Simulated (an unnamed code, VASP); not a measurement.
# Cross-check of GeCl2 between VASP and the unnamed code, part 2 of 2

One calculation is typed for both programs; each brings its own data sets. How far apart do they land? The cell is generated by rule, not measured, and may not be a known phase. The cell is taken from a series of runs on this material, whose earlier steps may have relaxed, scaled, displaced or heated it; both programs get it as it stands.

VASP 6.6.1 and the unnamed code.

So far. Step 2 (VASP: single point, r2SCAN, pair 1): The run ends at a pressure of 5.48 GPa, with forces up to 2.1 eV/Å. Step 3 (unnamed code: single point, r2SCAN, pair 1): The run ends at a pressure of 5.56 GPa, with forces up to 2.1 eV/Å.

**5. VASP: single point, r2SCAN, pair 2**

Level of this step: r2SCAN; plane waves and PAW (Ge_d, Cl); invented cell (VASP).

A single point takes one fixed geometry, so differences don't come from the geometry; what else differs is listed under the comparison. This pair takes another cell of the material, with 12 atoms against 6 for the pair before.

Input file INCAR:

```
SYSTEM = GeCl2
PREC = Accurate
ENCUT = 550
EDIFF = 1E-06
NELM = 120
ISMEAR = 0
SIGMA = 0.02
LREAL = .FALSE.
ALGO = Normal
METAGGA = R2SCAN
LASPH = .TRUE.
NBANDS = 69
LORBIT = 11
LWAVE = .FALSE.
LCHARG = .FALSE.
ISIF = 2
GGA_COMPAT = .FALSE.
EFERMI = MIDGAP
LMIXTAU = .TRUE.
KPAR = 2
```

Input file POSCAR:

```
GeCl2
1.0
    6.3207850091      0.0000000000      0.0000000000
    0.0000000000      6.3207850091      0.0000000000
    0.0000000000      0.0000000000      7.8904741693
Ge Cl
4 8
Direct
    0.0000000000      0.0000000000      0.0000000000
    0.0000000000      0.0000000000      0.5000000000
    0.5000000000      0.5000000000      0.2500000000
    0.5000000000      0.5000000000      0.7500000000
    0.2986439101      0.2986439101      0.0000000000
    0.2986439101      0.2986439101      0.5000000000
    0.7013560899      0.7013560899      0.0000000000
    0.7013560899      0.7013560899      0.5000000000
    0.7986439101      0.2013560899      0.2500000000
    0.7986439101      0.2013560899      0.7500000000
    0.2013560899      0.7986439101      0.2500000000
    0.2013560899      0.7986439101      0.7500000000
```

Input file KPOINTS:

```
Automatic mesh
0
Gamma
4 4 4
0 0 0
```

Potentials, in the order of the species: Ge_d and Cl (PBE family, release 64).

Run with:

```console
mpirun -np 2 vasp_std
```

Numbers of over 12 decimals in the logs are rounded to 6 here.

The program printed:

```text
[banner, memory and clock lines left out]
running    2 mpi-ranks, on    1 nodes
[...]
[... a notice as in an earlier step ...]

 LDA part: xc-table for (None), standard interpolation
 POSCAR, INCAR and KPOINTS ok, starting setup
[...]
entering main loop
       N       E                     dE             d eps       ncg     rms          rms(c)
DAV:   1     0.150129800429E+04    0.15013E+04   -0.50057E+04  3425   0.299E+03
DAV:   2     0.228571036888E+03   -0.12727E+04   -0.12055E+04  2540   0.975E+02
DAV:   3    -0.102805566780E+03   -0.33138E+03   -0.31507E+03  2903   0.247E+02
DAV:   4    -0.134411557736E+03   -0.31606E+02   -0.30984E+02  2984   0.894E+01
[...]
DAV:  22    -0.113361216892E+03    0.30066E-05   -0.19464E-06  1864   0.795E-03    0.303E-03
DAV:  23    -0.113361219610E+03   -0.27181E-05   -0.78597E-07  1536   0.569E-03    0.164E-03
DAV:  24    -0.113361219768E+03   -0.15843E-06   -0.16006E-07  1432   0.292E-03
   1 F= -.11336122E+03 E0= -.11336122E+03  d E =0.000000E+00
```

Parts of OUTCAR (step 5):

```text
  Total       -0.1977184     -0.1977184     -0.2405092     -0.0000000      0.0000000      0.0000000
  in kB       -1.0048759     -1.0048759     -1.2223543     -0.0000000      0.0000000      0.0000000
  external PRESSURE =      -1.0773687 kB  Pullay stress =       0.0000000 kB

 POSITION                                       TOTAL-FORCE (eV/Angst)
 -----------------------------------------------------------------------------------
      0.00000      0.00000      0.00000        -0.000000      0.000000      0.000000
      0.00000      0.00000      3.94524        -0.000000      0.000000      0.000000
      3.16039      3.16039      1.97262        -0.000000      0.000000      0.000000
      3.16039      3.16039      5.91786        -0.000000      0.000000      0.000000
      1.88766      1.88766      0.00000         0.001539      0.001539     -0.000000
      1.88766      1.88766      3.94524         0.001539      0.001539     -0.000000
      4.43312      4.43312      0.00000        -0.001539     -0.001539      0.000000
      4.43312      4.43312      3.94524        -0.001539     -0.001539     -0.000000
      5.04806      1.27273      1.97262         0.001539     -0.001539     -0.000000
      5.04806      1.27273      5.91786         0.001539     -0.001539      0.000000
      1.27273      5.04806      1.97262        -0.001539      0.001539     -0.000000
      1.27273      5.04806      5.91786        -0.001539      0.001539     -0.000000
 -----------------------------------------------------------------------------------
    total drift:                               -0.000000     -0.000000     -0.000000

  FREE ENERGIE OF THE ION-ELECTRON SYSTEM (eV)
  ---------------------------------------------------
  free  energy   TOTEN  =      -113.3612197682 eV

  energy  without entropy=     -113.3612197682  energy(sigma->0) =     -113.36121977

[... 3 further parts left out ...]
[key lines of the parts left out:]
E-fermi :   2.5909
```

The run ends at a pressure of -0.11 GPa, with forces up to 0.0022 eV/Å.

**6. The unnamed code: single point, r2SCAN, pair 2**

The same cell, functional, mesh and smearing now go to the unnamed code, which takes its cutoff from its data sets.

The cell is taken from a series of runs on this material, whose earlier steps may have relaxed, scaled, displaced or heated it; both programs get it as it stands.

Input file input.yaml:

```yaml
crystal:
  lattice:
    - [6.3207850091, 0.0, 0.0]
    - [0.0, 6.3207850091, 0.0]
    - [0.0, 0.0, 7.8904741693]
  atoms:
    - { symbol: Ge, position: [0.0, 0.0, 0.0] }
    - { symbol: Ge, position: [0.0, 0.0, 0.5] }
    - { symbol: Ge, position: [0.5, 0.5, 0.25] }
    - { symbol: Ge, position: [0.5, 0.5, 0.75] }
    - { symbol: Cl, position: [0.2986439101, 0.2986439101, 0.0] }
    - { symbol: Cl, position: [0.2986439101, 0.2986439101, 0.5] }
    - { symbol: Cl, position: [0.7013560899, 0.7013560899, 0.0] }
    - { symbol: Cl, position: [0.7013560899, 0.7013560899, 0.5] }
    - { symbol: Cl, position: [0.7986439101, 0.2013560899, 0.25] }
    - { symbol: Cl, position: [0.7986439101, 0.2013560899, 0.75] }
    - { symbol: Cl, position: [0.2013560899, 0.7986439101, 0.25] }
    - { symbol: Cl, position: [0.2013560899, 0.7986439101, 0.75] }
kpoints:
  mp_grid: { grid: [4, 4, 4] }
hamiltonian:
  xc: r2scan
scf:
  occupations: { method: gaussian, width: 0.02 }
output:
  forces: true
  stress: true
  eigenvalues: true
```

Run with:

```console
dft run input.yaml --threads 8 --pin off --max-ram 14336MiB --backend cpu --events-out ev --progress --plain --runs-dir out
```

The program printed:

```text
[...]
Crystal: 12 atoms, lattice volume = 315.243 Å³
Basis set: ecut = 500 eV, 8073 PW (Γ), exchange–correlation on 192×192×240 points (64 copies of the dense FFT grid, shifted against one another)
Bands: 68, of which v1, the nominal top of the filled ones, is band 56 counted from 1 (55 counted from 0)
Symmetry: 32 space group operations
[...]
k-points: 18 of 64
[...]
k-point 0: bands = [... 52 lower, 1.6245, 2.3669, 2.3669, 3.1542, 5.6757, 5.6757, 6.3360, 7.5542, ... 5 higher]
  k-point 1: bands = [... 52 lower, 1.5628, 1.9151, 2.9113, 3.2864, 6.0615, 6.0615, 6.3477, 7.1592, ... 5 higher]
  k-point 2: bands = [... 52 lower, 1.5784, 1.5784, 3.2985, 3.2985, 6.5984, 6.5984, 6.8032, 6.8032, ... 5 higher]
  k-point 17: bands = [... 52 lower, 2.1826, 2.1826, 2.1826, 2.1826, 7.1466, 7.1466, 7.1466, 7.1466, ... 5 higher]
[key lines of the parts left out:]
SCF converged after 7 iterations
Free energy (F): -25889.432713 eV
Fermi energy:    4.396802 eV
P = ⅓ Tr σ = 0.0017 GPa (0.017 kbar)
```

It took 11 s on 8 threads of Arm Neoverse N1, shared host; peak memory 2.1 GiB.

The run ends at a pressure of 0.00 GPa, with forces up to 3.2e-4 eV/Å.

**7. Differences**

The two programs side by side:

```csv
quantity,unnamed code,VASP,difference
pressure (GPa),0.00,-0.11,+0.11
gap on the k mesh (eV),2.197,2.206,-0.010
```

A gap on the mesh is an upper bound, since the band edges may lie between its points.

**8. The unnamed code: single point, r2SCAN, pair 3**

With cell and atoms fixed, the geometry can't cause a difference; cores, projectors, grids and the points listed under the comparison can.

The cell is taken from a series of runs on this material, whose earlier steps may have relaxed, scaled, displaced or heated it; both programs get it as it stands.

Input file input.yaml:

```yaml
crystal:
  lattice:
    - [6.3207850091, 0.0, 0.0]
    - [0.0, 6.3207850091, 0.0]
    - [0.0, 0.0, 7.8904741693]
  atoms:
    - { symbol: Ge, position: [-0.0034780875, 0.0034780875, 0.0] }
    - { symbol: Ge, position: [0.0034780875, -0.0034780875, 0.5] }
    - { symbol: Ge, position: [0.4965219125, 0.4965219125, 0.25] }
    - { symbol: Ge, position: [0.5034780875, 0.5034780875, 0.75] }
    - { symbol: Cl, position: [0.2973634269, 0.2999243933, 0.0048574197] }
    - { symbol: Cl, position: [0.2999243933, 0.2973634269, 0.4951425803] }
    - { symbol: Cl, position: [0.7000756067, 0.7026365731, -0.0048574197] }
    - { symbol: Cl, position: [0.7026365731, 0.7000756067, 0.5048574197] }
    - { symbol: Cl, position: [0.7973634269, 0.2000756067, 0.2451425803] }
    - { symbol: Cl, position: [0.7999243933, 0.2026365731, 0.7548574197] }
    - { symbol: Cl, position: [0.2000756067, 0.7973634269, 0.2548574197] }
    - { symbol: Cl, position: [0.2026365731, 0.7999243933, 0.7451425803] }
kpoints:
  mp_grid: { grid: [4, 4, 4] }
hamiltonian:
  xc: r2scan
scf:
  occupations: { method: gaussian, width: 0.02 }
output:
  forces: true
  stress: true
  eigenvalues: true
```

The program printed:

```text
[...]
Crystal: 12 atoms, lattice volume = 315.243 Å³
Basis set: ecut = 500 eV, 8073 PW (Γ), exchange–correlation on 192×192×240 points (64 copies of the dense FFT grid, shifted against one another)
Bands: 68, of which v1, the nominal top of the filled ones, is band 56 counted from 1 (55 counted from 0)
Symmetry: 8 space group operations
[...]
k-points: 18 of 64
[...]
k-point 0: bands = [... 52 lower, 1.6208, 2.3590, 2.3590, 3.1611, 5.6890, 5.6890, 6.3301, 7.5330, ... 5 higher]
  k-point 1: bands = [... 52 lower, 1.5596, 1.9084, 2.9075, 3.2912, 6.0686, 6.0732, 6.3411, 7.1734, ... 5 higher]
  k-point 2: bands = [... 52 lower, 1.5759, 1.5759, 3.2991, 3.2991, 6.5641, 6.5641, 6.8088, 6.8088, ... 5 higher]
  k-point 17: bands = [... 52 lower, 2.1826, 2.1826, 2.1826, 2.1826, 7.1461, 7.1461, 7.1461, 7.1461, ... 5 higher]
[key lines of the parts left out:]
SCF converged after 7 iterations
Free energy (F): -25889.447287 eV
Fermi energy:    4.399530 eV
P = ⅓ Tr σ = 0.0566 GPa (0.566 kbar)
```

Elapsed: 14 s, on 8 threads of Arm Neoverse N1, shared host; peak memory 1.7 GiB.

The run ends at a pressure of 0.06 GPa, with forces up to 0.088 eV/Å.

**9. VASP: single point, r2SCAN, pair 3**

The same cell, functional, mesh and smearing now go to VASP, with its own data sets.

INCAR is that of step 5.

Input file POSCAR:

```
GeCl2
1.0
    6.3207850091      0.0000000000      0.0000000000
    0.0000000000      6.3207850091      0.0000000000
    0.0000000000      0.0000000000      7.8904741693
Ge Cl
4 8
Direct
    0.9965219125      0.0034780875      0.0000000000
    0.0034780875      0.9965219125      0.5000000000
    0.4965219125      0.4965219125      0.2500000000
    0.5034780875      0.5034780875      0.7500000000
    0.2973634269      0.2999243933      0.0048574197
    0.2999243933      0.2973634269      0.4951425803
    0.7000756067      0.7026365731      0.9951425803
    0.7026365731      0.7000756067      0.5048574197
    0.7973634269      0.2000756067      0.2451425803
    0.7999243933      0.2026365731      0.7548574197
    0.2000756067      0.7973634269      0.2548574197
    0.2026365731      0.7999243933      0.7451425803
```

KPOINTS is that of step 5.

Run with:

```console
mpirun -np 2 vasp_std
```

The program printed:

```text
[... set-up lines as in an earlier step ...]
 entering main loop
       N       E                     dE             d eps       ncg     rms          rms(c)
DAV:   1     0.150770303136E+04    0.15077E+04   -0.50037E+04  3388   0.299E+03
DAV:   2     0.228949373692E+03   -0.12788E+04   -0.12097E+04  2532   0.978E+02
DAV:   3    -0.102620502809E+03   -0.33157E+03   -0.31594E+03  2916   0.246E+02
DAV:   4    -0.134397416695E+03   -0.31777E+02   -0.31112E+02  2968   0.891E+01
[...]
DAV:  22    -0.113376847184E+03    0.29692E-05   -0.16146E-06  1716   0.735E-03    0.298E-03
DAV:  23    -0.113376849845E+03   -0.26616E-05   -0.94546E-07  1556   0.619E-03    0.169E-03
DAV:  24    -0.113376849882E+03   -0.36154E-07   -0.14402E-07  1437   0.262E-03
   1 F= -.11337685E+03 E0= -.11337685E+03  d E =0.000000E+00
```

Parts of OUTCAR (step 9):

```text
  Total       -0.0671169     -0.0671169     -0.0960920      0.0000000      0.0000000      0.0000000
  in kB       -0.3411123     -0.3411123     -0.4883742      0.0000000      0.0000000      0.0000000
  external PRESSURE =      -0.3901996 kB  Pullay stress =       0.0000000 kB

 POSITION                                       TOTAL-FORCE (eV/Angst)
 -----------------------------------------------------------------------------------
      6.29880      0.02198      0.00000        -0.068260      0.068260     -0.000000
      0.02198      6.29880      3.94524         0.068260     -0.068260     -0.000000
      3.13841      3.13841      1.97262        -0.068260     -0.068260     -0.000000
      3.18238      3.18238      5.91786         0.068260      0.068260     -0.000000
      1.87957      1.89576      0.03833        -0.010078      0.013080      0.053820
      1.89576      1.87957      3.90691         0.013080     -0.010078     -0.053820
      4.42503      4.44121      7.85215        -0.013080      0.010078     -0.053820
      4.44121      4.42503      3.98356         0.010078     -0.013080      0.053820
      5.03996      1.26463      1.93429        -0.010078     -0.013080     -0.053820
      5.05615      1.28082      5.95618         0.013080      0.010078      0.053820
      1.26463      5.03996      2.01095        -0.013080     -0.010078      0.053820
      1.28082      5.05615      5.87953         0.010078      0.013080     -0.053820
 -----------------------------------------------------------------------------------
    total drift:                               -0.000000      0.000000     -0.000000

  FREE ENERGIE OF THE ION-ELECTRON SYSTEM (eV)
  ---------------------------------------------------
  free  energy   TOTEN  =      -113.3768498816 eV

  energy  without entropy=     -113.3768498816  energy(sigma->0) =     -113.37684988

[... 2 parts as in an earlier step ...]

[... 1 further part left out ...]
[key lines of the parts left out:]
E-fermi :   2.5938
```

The run ends at a pressure of -0.04 GPa, with forces up to 0.097 eV/Å.

**10. Comparison**

The two programs side by side:

```csv
quantity,unnamed code,VASP,difference
pressure (GPa),0.06,-0.04,+0.10
gap on the k mesh (eV),2.201,2.210,-0.009
```

Forces on 7 of the 12 atoms, those with the largest forces and the largest differences (eV/Å; atoms numbered as in POSCAR):

```csv
atom,"unnamed code x, y, z","VASP x, y, z"
Ge1,"-0.062, 0.062, 0.000","-0.068, 0.068, 0.000"
Ge2,"0.062, -0.062, 0.000","0.068, -0.068, 0.000"
Ge3,"-0.062, -0.062, 0.000","-0.068, -0.068, 0.000"
Ge4,"0.062, 0.062, 0.000","0.068, 0.068, 0.000"
Cl5,"-0.011, 0.012, 0.053","-0.010, 0.013, 0.054"
Cl6,"0.012, -0.011, -0.053","0.013, -0.010, -0.054"
Cl7,"-0.012, 0.011, -0.053","-0.013, 0.010, -0.054"
```

The forces differ by 2.9 meV/Å r.m.s., which is 7.0 % of the r.m.s. force of 0.042 eV/Å (both taken over all components). A gap on the mesh is an upper bound, since the band edges may lie between its points.

**11. What came out**

```yaml
r_m_s_force_difference_single_point_r2scan_pair_1: 0.73 % of the r.m.s. force
difference_in_gap_on_the_k_mesh_single_point_r2scan_pair_2: -0.0095 eV
r_m_s_force_difference_single_point_r2scan_pair_3: 2.9 meV/Å
```

The r.m.s. force difference is 2.9 meV/Å (single point, r2SCAN, pair 3), within the 12 meV/Å picked in this series as the mark of a large difference. Such differences can come from data sets, numerical settings and the points named under the comparisons, not from the functional's error against experiment.

[Lines on the potential files, build, host, timing and source positions are cut from VASP's logs without a mark.]

[Logs are printed without paths, hosts, clocks, repeated set-up lines and the standing remarks that a program may print on its own settings, such as how far it seeks lower states.]

[Hosts, paths, dates, database ids (printed as entryN), source tags and the programs' standing remarks are cut or masked in the printed files.]

[VASP runs that did not converge can be left out without a line of their own.]
